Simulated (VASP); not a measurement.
Method: PBEsol GGA, VASP's PBE PAW potentials (set 64) (plane waves; VASP 6.6.1).

The input files of a VASP run:

### POSCAR
```
Au
2.040
  0.0000000000   1.0000000000   1.0000000000
  1.0000000000   0.0000000000   1.0000000000
  1.0000000000   1.0000000000   0.0000000000
Au
1
Cart
  0.0000000000   0.0000000000   0.0000000000
```

INCAR:
```
SYSTEM = Au
PREC = Accurate; ENCUT = 520; LREAL = .False.
LASPH = .True.; ICHARG = 11
EDIFF = 1E-7; NELM = 100; ALGO = Normal
LMAXMIX = 6
ISMEAR = 0; SIGMA = 0.05
GGA = PS
LWAVE = .False.; LCHARG = .False.; LORBIT = 11
```

File KPOINTS:
```
k-points along high-symmetry lines
15
Line-mode
Reciprocal
  0.000000   0.000000   0.000000 ! GAMMA
  0.500000   0.000000   0.500000 ! X

  0.500000   0.000000   0.500000 ! X
  0.625000   0.250000   0.625000 ! U

  0.375000   0.375000   0.750000 ! K
  0.000000   0.000000   0.000000 ! GAMMA

  0.000000   0.000000   0.000000 ! GAMMA
  0.500000   0.500000   0.500000 ! L

  0.500000   0.500000   0.500000 ! L
  0.500000   0.250000   0.750000 ! W

  0.500000   0.250000   0.750000 ! W
  0.500000   0.000000   0.500000 ! X
```

POTCAR, in this order: Au (PBE.64 set). Program: vasp_std. Read from the step before: CHGCAR.

Output of the run:

File OSZICAR:
```
       N       E                     dE             d eps       ncg     rms          rms(c)
DAV:   1     0.447916044555E+02    0.44792E+02   -0.59530E+03  1764   0.109E+03
DAV:   2    -0.367193779222E+01   -0.48464E+02   -0.44718E+02  1680   0.203E+02
DAV:   3    -0.403997666026E+01   -0.36804E+00   -0.36779E+00  1876   0.187E+01
DAV:   4    -0.404100196196E+01   -0.10253E-02   -0.10253E-02  1836   0.103E+00
DAV:   5    -0.404100892154E+01   -0.69596E-05   -0.69596E-05  1836   0.794E-02
DAV:   6    -0.404100898353E+01   -0.61992E-07   -0.62028E-07  1913   0.688E-03
   1 F= -.40410090E+01 E0= -.40409796E+01  d E =-.587056E-04
```

OUTCAR:
```
 val. band max:       10.1136666897   @ k =   0.5000   0.4286   0.5714

 cond. band min:      10.2841248669   @ k =   0.5000   0.0000   0.5000



 k-point     1 :       0.0000    0.0000    0.0000
  band No.  band energies     occupation
      1      -0.6205      2.00000
      2       4.6395      2.00000
      3       4.6395      2.00000
      4       4.6395      2.00000
      5       6.1793      2.00000
      6       6.1793      2.00000
      7      23.8344      0.00000
      8      27.8502      0.00000
      9      27.8502      0.00000

 k-point     2 :       0.0357    0.0000    0.0357
  band No.  band energies     occupation
      1      -0.5606      2.00000
      2       4.6078      2.00000
      3       4.6665      2.00000
      4       4.6665      2.00000
      5       6.1453      2.00000
      6       6.1928      2.00000
      7      23.9088      0.00000
      8      27.6194      0.00000
      9      27.8187      0.00000

 k-point     3 :       0.0714    0.0000    0.0714
  band No.  band energies     occupation
      1      -0.3823      2.00000
      2       4.5153      2.00000
      3       4.7472      2.00000
      4       4.7472      2.00000
      5       6.0466      2.00000
      6       6.2325      2.00000
      7      24.1272      0.00000
      8      27.1048      0.00000
      9      27.6985      0.00000

 k-point     4 :       0.1071    0.0000    0.1071
  band No.  band energies     occupation
      1      -0.0907      2.00000
      2       4.3697      2.00000
      3       4.8805      2.00000
      4       4.8805      2.00000
      5       5.8937      2.00000
      6       6.2971      2.00000
      7      24.4760      0.00000
      8      26.5533      0.00000
      9      27.4188      0.00000

 k-point     5 :       0.1429    0.0000    0.1429
  band No.  band energies     occupation
      1       0.3041      2.00000
      2       4.1822      2.00000
      3       5.0644      2.00000
      4       5.0644      2.00000
...
```

The density is held fixed in this step, so its total energy and stress have no physical meaning. Unless said otherwise, spin-orbit coupling is left out, though it shifts the bands of the heavy elements here.

The compound is Au in the fcc structure. The cell was not relaxed at this level. Au is a metal: the band edges printed above are only the highest filled and lowest empty levels at the sampled points of the path, with the filling set on that path, so the space between them is no band gap.
